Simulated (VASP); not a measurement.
Data:

```
CELL_PARAMETERS angstrom
     -2.12052     2.12052     2.12052
      2.12052    -2.12052     2.12052
      2.12052     2.12052    -2.12052
ATOMIC_POSITIONS crystal
  Na 0.00000 0.00000 0.00000
```

All values below come from AM05 GGA, VASP's PBE PAW potentials (set 64) (plane waves; VASP 6.6.1). Numerical set-up: 520 eV cut-off, 12×12×12 Γ-centred mesh, first-order Methfessel-Paxton smearing of 0.10 eV, potentials Na_pv.

### Question
The job: Na (bcc), 1 atom, AM05, static run, 520 eV, 12×12×12 Γ-centred mesh. Roughly how much core time does it take on a busy server core?

### Answer
About 20 core-seconds (one run on a shared machine, a rough figure). It had 72 irreducible k-points, 7 bands, up to 1055 plane waves and 10 electronic steps.

The compound is Na in the bcc structure. This cell is one point of a volume scan, at 1.03 of the reference volume.
